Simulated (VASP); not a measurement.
Method: PBE GGA with D3 dispersion (Becke-Johnson damping), VASP's PBE PAW potentials (set 64) (plane waves; VASP).

VASP input:

File POSCAR:
```
MoSe2 slab of MoSe2/Co
1
    6.5800000000     0.0000000000     0.0000000000
   -3.2900000000     5.6984470000     0.0000000000
    0.0000000000     0.0000000000    18.3359400000
Mo Se
4 8
Direct
  0.3333330000   0.1666670000   0.5000000000
  0.3333330000   0.6666670000   0.5000000000
  0.8333330000   0.1666670000   0.5000000000
  0.8333330000   0.6666670000   0.5000000000
  0.1666670000   0.3333330000   0.5909670000
  0.1666670000   0.3333330000   0.4090330000
  0.1666670000   0.8333330000   0.5909670000
  0.1666670000   0.8333330000   0.4090330000
  0.6666670000   0.3333330000   0.5909670000
  0.6666670000   0.3333330000   0.4090330000
  0.6666670000   0.8333330000   0.5909670000
  0.6666670000   0.8333330000   0.4090330000
```

KPOINTS:
```
kpoints
0
gamma
  4 4 1
```

**INCAR**
```
SYSTEM = MoSe2 slab of MoSe2/Co
PREC = Normal; ENCUT = 350; LREAL = Auto
LASPH = .TRUE.; SYMPREC = 1E-4
EDIFF = 1E-5; NELM = 100; NELMIN = 4
ALGO = Normal; LMAXMIX = 4
ISMEAR = 0; SIGMA = 0.05
GGA = PE; IVDW = 12
IBRION = 2; NSW = 70; ISIF = 2
EDIFFG = -0.03
LWAVE = .TRUE.; LCHARG = .FALSE.
DIPOL = 0.5 0.5 0.5
LDIPOL = .TRUE.; IDIPOL = 3
```

POTCAR, in this order: Mo Se (PBE.64 set). Program: vasp_std.

The resulting files:

OSZICAR:
```
       N       E                     dE             d eps       ncg     rms          rms(c)
DAV:   1     0.482882198056E+03    0.48288E+03   -0.20980E+04   344   0.935E+02
DAV:   2    -0.195258022340E+02   -0.50241E+03   -0.49538E+03   520   0.216E+02
DAV:   3    -0.821397647820E+02   -0.62614E+02   -0.62285E+02   405   0.870E+01
DAV:   4    -0.840651220202E+02   -0.19254E+01   -0.19202E+01   488   0.169E+01
DAV:   5    -0.841157617605E+02   -0.50640E-01   -0.50595E-01   520   0.258E+00    0.380E+01
DAV:   6    -0.814086198844E+02    0.27071E+01   -0.33065E+01   490   0.184E+01    0.121E+01
DAV:   7    -0.808561806670E+02    0.55244E+00   -0.23824E+01   452   0.172E+01    0.117E+01
DAV:   8    -0.798802032806E+02    0.97598E+00   -0.40774E+00   480   0.714E+00    0.229E+00
DAV:   9    -0.798767277558E+02    0.34755E-02   -0.48819E-01   525   0.251E+00    0.799E-01
DAV:  10    -0.798667224710E+02    0.10005E-01   -0.47886E-02   504   0.770E-01    0.273E-01
DAV:  11    -0.798627083950E+02    0.40141E-02   -0.57078E-03   429   0.265E-01    0.908E-02
DAV:  12    -0.798623616609E+02    0.34673E-03   -0.10136E-03   448   0.970E-02    0.660E-02
DAV:  13    -0.798623161158E+02    0.45545E-04   -0.14902E-03   421   0.105E-01    0.464E-02
DAV:  14    -0.798626441131E+02   -0.32800E-03   -0.41323E-04   528   0.672E-02    0.398E-02
DAV:  15    -0.798629173984E+02   -0.27329E-03   -0.96363E-05   448   0.337E-02    0.122E-02
DAV:  16    -0.798630315017E+02   -0.11410E-03   -0.40398E-05   344   0.159E-02    0.621E-03
DAV:  17    -0.798631675670E+02   -0.13607E-03   -0.33071E-05   344   0.127E-02    0.762E-03
DAV:  18    -0.798632950116E+02   -0.12744E-03   -0.67385E-06   288   0.764E-03    0.194E-03
DAV:  19    -0.798634015776E+02   -0.10657E-03   -0.96923E-06   328   0.607E-03    0.163E-03
DAV:  20    -0.798634248041E+02   -0.23227E-04   -0.11038E-06   240   0.283E-03    0.155E-03
DAV:  21    -0.798634406820E+02   -0.15878E-04   -0.14871E-06   232   0.229E-03    0.277E-04
DAV:  22    -0.798634423850E+02   -0.17030E-05   -0.34233E-07   208   0.117E-03
   1 F= -.84026399E+02 E0= -.84026399E+02  d E =-.840264E+02
```

### OUTCAR
```
------------------------ aborting loop because EDIFF is reached ----------------------------------------
 Edisp (eV)   -4.16296
  FORCE on cell =-STRESS in cart. coord.  units (eV):
  Direction    XX          YY          ZZ          XY          YZ          ZX
  --------------------------------------------------------------------------------------
  Total      -1.04828    -1.04828     0.38137     0.00000    -0.00000     0.00000
  in kB      -2.44287    -2.44287     0.88872     0.00000    -0.00000     0.00000
  external pressure =       -1.33 kB  Pullay stress =        0.00 kB
  volume of cell :      687.52
      direct lattice vectors                 reciprocal lattice vectors
     6.580000000  0.000000000  0.000000000     0.151975684  0.087743204  0.000000000
    -3.290000000  5.698447000  0.000000000     0.000000000  0.175486409  0.000000000
     0.000000000  0.000000000 18.335940000     0.000000000  0.000000000  0.054537700
 POSITION                                       TOTAL-FORCE (eV/Angst)
 -----------------------------------------------------------------------------------
      1.64500      0.94974      9.16797        -0.000000      0.000000      0.000000
     -0.00000      3.79897      9.16797        -0.000000     -0.000000      0.000000
      4.93500      0.94974      9.16797        -0.000000      0.000000      0.000000
      3.29000      3.79897      9.16797        -0.000000     -0.000000      0.000000
      0.00000      1.89948     10.83594         0.000000     -0.000000      0.004873
      0.00000      1.89948      7.50000         0.000000     -0.000000     -0.004873
     -1.64500      4.74870     10.83594        -0.000000     -0.000000      0.004873
     -1.64500      4.74870      7.50000        -0.000000      0.000000     -0.004873
      3.29000      1.89948     10.83594        -0.000000      0.000000      0.004873
      3.29000      1.89948      7.50000         0.000000      0.000000     -0.004873
      1.64500      4.74870     10.83594         0.000000     -0.000000      0.004873
      1.64500      4.74870      7.50000         0.000000     -0.000000     -0.004873
 -----------------------------------------------------------------------------------
    total drift:                               -0.009228      0.005328      0.000000
  FREE ENERGIE OF THE ION-ELECTRON SYSTEM (eV)
  ---------------------------------------------------
  free  energy   TOTEN  =       -84.0263985533 eV

  energy  without entropy=      -84.0263985533  energy(sigma->0) =      -84.02639855

 reached required accuracy - stopping structural energy minimisation
```
(Selected blocks of OUTCAR.)

The cell is a thin slab with vacuum, built from MoSe2 (2H layered).
